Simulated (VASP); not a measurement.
Method: r2SCAN meta-GGA, VASP's PBE PAW potentials (set 64) (plane waves; VASP).

The input files of a VASP run:

**INCAR**
```
SYSTEM = CrGe
PREC = Accurate; ENCUT = 400; LREAL = F
LASPH = T
EDIFF = 1E-6; NELM = 100; ALGO = Normal
LMAXMIX = 4; LMIXTAU = T
ISMEAR = 1; SIGMA = 0.1
METAGGA = R2SCAN
ISPIN = 2
IBRION = 2; NSW = 60; ISIF = 3
EDIFFG = -0.02
LWAVE = F; LCHARG = F; LORBIT = 10
```

KPOINTS:
```
Automatic mesh
0
Gamma
6 6 6
0 0 0
```

**POSCAR**
```
CrGe
1
    4.7981906102     0.0000000000    -0.0000000000
    0.0000000000     4.7981906102     0.0000000000
   -0.0000000000    -0.0000000000     4.7981906102
Cr Ge
4 4
Direct
  0.1379062127   0.1379062127   0.1379062127
  0.3620937873   0.8620937873   0.6379062127
  0.6379062127   0.3620937873   0.8620937873
  0.8620937873   0.6379062127   0.3620937873
  0.8410663763   0.8410663763   0.8410663763
  0.6589336237   0.1589336237   0.3410663763
  0.3410663763   0.6589336237   0.1589336237
  0.1589336237   0.3410663763   0.6589336237
```

POTCAR, in this order: Cr_pv Ge_d (PBE.64 set). Program: vasp_std. The INCAR's line for the spin-polarised start is left out here.

Output of the run:

### OUTCAR
```
 ion  position               nearest neighbor table
   1  0.138  0.138  0.138-   5 2.47   6 2.50   7 2.50   8 2.50   7 2.69   8 2.69   6 2.69   2 2.94
                             4 2.94   2 2.94   4 2.94   3 2.94   3 2.94
   2  0.362  0.862  0.638-   6 2.47   5 2.50   7 2.50   8 2.50   7 2.69   8 2.69   5 2.69   1 2.94
                             3 2.94   1 2.94   3 2.94   4 2.94   4 2.94
   3  0.638  0.362  0.862-   7 2.47   6 2.50   5 2.50   8 2.50   8 2.69   6 2.69   5 2.69   4 2.94
                             2 2.94   2 2.94   4 2.94   1 2.94   1 2.94
   4  0.862  0.638  0.362-   8 2.47   6 2.50   7 2.50   5 2.50   6 2.69   5 2.69   7 2.69   3 2.94
                             1 2.94   1 2.94   3 2.94   2 2.94   2 2.94
   5  0.841  0.841  0.841-   1 2.47   2 2.50   3 2.50   4 2.50   3 2.69   4 2.69   2 2.69
   6  0.659  0.159  0.341-   2 2.47   1 2.50   3 2.50   4 2.50   3 2.69   4 2.69   1 2.69
   7  0.341  0.659  0.159-   3 2.47   2 2.50   1 2.50   4 2.50   4 2.69   2 2.69   1 2.69
   8  0.159  0.341  0.659-   4 2.47   2 2.50   3 2.50   1 2.50   2 2.69   1 2.69   3 2.69
  LATTYP: Found a simple cubic cell.
 ALAT       =     4.7981906102
 Subroutine PRICEL returns:
 Original cell was already a primitive cell.
 Subroutine GETGRP returns: Found 12 space group operations
The static configuration has the point symmetry C_3 .
 The point group associated with its full space group is T   .
The dynamic configuration has the point symmetry C_3 .
The overall configuration has the point symmetry C_3 .
 Subroutine INISYM returns: Found 12 space group operations
 Subroutine IBZKPT returns following result:
 Found     24 irreducible k-points:

 Following reciprocal coordinates:
            Coordinates               Weight
  0.000000  0.000000  0.000000      1.000000
  0.166667  0.000000  0.000000      6.000000
  0.333333  0.000000  0.000000      6.000000
  0.500000  0.000000  0.000000      3.000000
  0.166667  0.166667  0.000000     12.000000
  0.333333  0.166667  0.000000     12.000000
 -0.166667  0.333333  0.000000     12.000000
  0.500000  0.166667  0.000000      6.000000
 -0.166667  0.500000  0.000000      6.000000
  0.333333  0.333333  0.000000     12.000000
  0.500000  0.333333  0.000000      6.000000
 -0.333333  0.500000  0.000000      6.000000
...
```

OSZICAR:
```
       N       E                     dE             d eps       ncg     rms          rms(c)
DAV:   1     0.123398123773E+04    0.12340E+04   -0.42358E+04  8170   0.366E+03
DAV:   2     0.935155649738E+02   -0.11405E+04   -0.11033E+04  6336   0.939E+02
DAV:   3    -0.119685165566E+03   -0.21320E+03   -0.20359E+03  6404   0.254E+02
DAV:   4    -0.136390307333E+03   -0.16705E+02   -0.16304E+02  7666   0.762E+01
DAV:   5    -0.136956204310E+03   -0.56590E+00   -0.56382E+00  7672   0.155E+01    0.318E+01
DAV:   6    -0.123551676887E+03    0.13405E+02   -0.12496E+02  6882   0.610E+01    0.272E+01
DAV:   7    -0.114527860106E+03    0.90238E+01   -0.31938E+01  6716   0.357E+01    0.588E+00
DAV:   8    -0.114687024465E+03   -0.15916E+00   -0.31009E+00  8286   0.615E+00    0.324E+00
DAV:   9    -0.114920718196E+03   -0.23369E+00   -0.40192E-01  8452   0.300E+00    0.173E+00
DAV:  10    -0.114948530090E+03   -0.27812E-01   -0.14933E-01  8432   0.155E+00    0.125E+00
DAV:  11    -0.114956242172E+03   -0.77121E-02   -0.38539E-02  7500   0.983E-01    0.885E-01
DAV:  12    -0.114956864092E+03   -0.62192E-03   -0.17545E-02  7288   0.575E-01    0.335E-01
DAV:  13    -0.114959426681E+03   -0.25626E-02   -0.72541E-03  7210   0.399E-01    0.134E-01
DAV:  14    -0.114959854979E+03   -0.42830E-03   -0.15138E-03  8560   0.138E-01    0.145E-01
DAV:  15    -0.114959830913E+03    0.24066E-04   -0.60685E-05  6798   0.293E-02    0.109E-01
DAV:  16    -0.114959751678E+03    0.79235E-04   -0.29069E-05  6726   0.298E-02    0.394E-02
DAV:  17    -0.114959774413E+03   -0.22736E-04   -0.24840E-05  6804   0.228E-02    0.383E-02
DAV:  18    -0.114959764049E+03    0.10365E-04   -0.20272E-06  5496   0.803E-03    0.223E-02
DAV:  19    -0.114959751440E+03    0.12608E-04   -0.51751E-07  4558   0.415E-03    0.295E-03
DAV:  20    -0.114959757655E+03   -0.62146E-05   -0.21847E-07  4400   0.268E-03    0.674E-03
DAV:  21    -0.114959754929E+03    0.27262E-05   -0.90033E-08  4366   0.160E-03    0.229E-03
DAV:  22    -0.114959753574E+03    0.13548E-05   -0.46780E-08  4164   0.117E-03    0.278E-04
DAV:  23    -0.114959753666E+03   -0.92132E-07   -0.20525E-08  4046   0.695E-04
   1 F= -.11495975E+03 E0= -.11495964E+03  d E =-.114960E+03  mag=     7.7135
```

**OUTCAR**
```
------------------------ aborting loop because EDIFF is reached ----------------------------------------
  FORCE on cell =-STRESS in cart. coord.  units (eV):
  Direction    XX          YY          ZZ          XY          YZ          ZX
  --------------------------------------------------------------------------------------
  Total        0.0831618      0.0831618      0.0831618     -0.0000000     -0.0000000     -0.0000000
  in kB        1.2061521      1.2061521      1.2061521     -0.0000000     -0.0000000     -0.0000000
  external PRESSURE =       1.2061521 kB  Pullay stress =       0.0000000 kB
  volume of cell :      110.47
      direct lattice vectors                 reciprocal lattice vectors
     4.798190610  0.000000000  0.000000000     0.208411895  0.000000000  0.000000000
     0.000000000  4.798190610  0.000000000     0.000000000  0.208411895  0.000000000
     0.000000000  0.000000000  4.798190610     0.000000000  0.000000000  0.208411895
 POSITION                                       TOTAL-FORCE (eV/Angst)
 -----------------------------------------------------------------------------------
      0.66170      0.66170      0.66170         0.007352      0.007352      0.007352
      1.73740      4.13649      3.06080        -0.007352     -0.007352      0.007352
      3.06080      1.73740      4.13649         0.007352     -0.007352     -0.007352
      4.13649      3.06080      1.73740        -0.007352      0.007352     -0.007352
      4.03560      4.03560      4.03560         0.006651      0.006651      0.006651
      3.16169      0.76259      1.63650        -0.006651     -0.006651      0.006651
      1.63650      3.16169      0.76259         0.006651     -0.006651     -0.006651
      0.76259      1.63650      3.16169        -0.006651      0.006651     -0.006651
 -----------------------------------------------------------------------------------
    total drift:                               -0.000002     -0.000000      0.000000
  FREE ENERGIE OF THE ION-ELECTRON SYSTEM (eV)
  ---------------------------------------------------
  free  energy   TOTEN  =      -114.9597536660 eV

  energy  without entropy=     -114.9594136504  energy(sigma->0) =     -114.95964033

 total charge

# of ion       s       p       d       tot
------------------------------------------
    1        0.418   6.305   4.214  10.937
    2        0.418   6.305   4.214  10.937
    3        0.418   6.305   4.214  10.937
    4        0.418   6.305   4.214  10.937
    5        1.112   1.295  10.091  12.499
    6        1.112   1.295  10.091  12.499
    7        1.112   1.295  10.091  12.499
    8        1.112   1.295  10.091  12.499
--------------------------------------------------
tot          6.122  30.401  57.221  93.743

 magnetization (x)

# of ion       s       p       d       tot
------------------------------------------
    1       -0.001   0.013   2.020   2.032
    2       -0.001   0.013   2.020   2.032
    3       -0.001   0.013   2.020   2.032
    4       -0.001   0.013   2.020   2.032
    5       -0.037  -0.116   0.017  -0.136
    6       -0.037  -0.116   0.017  -0.136
    7       -0.037  -0.116   0.017  -0.136
    8       -0.037  -0.116   0.017  -0.136
--------------------------------------------------
tot         -0.151  -0.412   8.148   7.585

 reached required accuracy - stopping structural energy minimisation
```
(Selected blocks of OUTCAR.)

The run starts ferromagnetic, with 2 μB on each Cr and small opposite moments on Ge, and stays so; no other magnetic order is compared here. In experiment, CrGe in this structure is a paramagnet without long-range magnetic order, so the large ordered moment is this level's result and not a measured property.

The structure comes from a computed database's CrGe entry (P2_13); how it stands against other phases isn't given here. It was relaxed first. The start is the result of an earlier pass.
